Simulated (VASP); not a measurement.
Here is the system:

```yaml
crystal:
  lattice:
    - [4.23220, 0.00000, 0.00000]
    - [-2.11610, 3.66519, 0.00000]
    - [0.00000, 0.00000, 6.87390]
  atoms:
    - { symbol: Mg, position: [0.00000, 0.00000, 0.50000] }
    - { symbol: Mg, position: [0.00000, 0.00000, 0.00000] }
    - { symbol: Te, position: [0.33333, 0.66667, 0.25000] }
    - { symbol: Te, position: [0.66667, 0.33333, 0.75000] }
```

All values below come from PBE GGA, VASP's PBE PAW potentials (set 64) (plane waves; VASP 6.6.1). Run with 400 eV cut-off, Gaussian smearing of 0.050 eV, potentials Mg Te.

Unless said otherwise, spin-orbit coupling is left out, though it shifts the bands of the heavy elements here.

Problem. Give the energies of bands 3 to 11 at the high-symmetry points, in eV from the valence-band maximum.

Solution. 
| band | Γ | M | K | A | L | H |
|---|---|---|---|---|---|---|
| 3 | -4.82 | -4.59 | -4.57 | -2.95 | -4.52 | -3.89 |
| 4 | -0.59 | -3.50 | -2.77 | -2.95 | -4.52 | -3.89 |
| 5 | -0.59 | -2.86 | -2.77 | -0.37 | -1.48 | -3.56 |
| 6 | -0.17 | -1.89 | -2.76 | -0.37 | -1.48 | -3.56 |
| 7 | -0.17 | -1.87 | -2.15 | -0.37 | -1.34 | -0.69 |
| 8 | 0.00 | -0.58 | -2.15 | -0.37 | -1.34 | -0.69 |
| 9 | 1.77 | 2.27 | 0.81 | 2.90 | 2.08 | 3.34 |
| 10 | 2.92 | 2.37 | 5.60 | 2.90 | 2.08 | 3.34 |
| 11 | 5.14 | 3.26 | 6.06 | 4.96 | 3.65 | 3.44 |

The gap is indirect, 0.81 eV, from the valence maximum at Γ to the conduction minimum at K.

The structure comes from a computed database's MgTe entry (P6_3/mmc); how it stands against other phases isn't given here. It was relaxed first.
